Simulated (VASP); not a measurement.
Given:

```yaml
crystal:
  lattice:
    - [0.00000, 3.00389, 3.00389]
    - [3.00389, 0.00000, 3.00389]
    - [3.00389, 3.00389, 0.00000]
  atoms:
    - { symbol: Sr, position: [0.00000, 0.00000, 0.00000] }
    - { symbol: Se, position: [0.50000, 0.50000, 0.50000] }
```

Level of theory: LDA (Ceperley-Alder, Perdew-Zunger), VASP's LDA PAW potentials (set 64) (plane waves; VASP). Settings: 520 eV cut-off, 8×8×8 Γ-centred mesh, Gaussian smearing of 0.050 eV, potentials Sr_sv Se.

Predict the energy per atom (σ→0), pressure, band gap (on the k-mesh) with the smallest direct gap where there is one.

The band gap (on the k-mesh) is 1.71 eV and the smallest direct gap (on the k-mesh) is 2.33 eV. The energy per atom (σ→0) comes out as -5.132 eV/atom and the pressure is 3.53 GPa.

Only differences to runs with the same potentials and settings are physical.

The compound is SrSe in the rock salt structure. This cell is one point of a volume scan, at 0.94 of the reference volume.
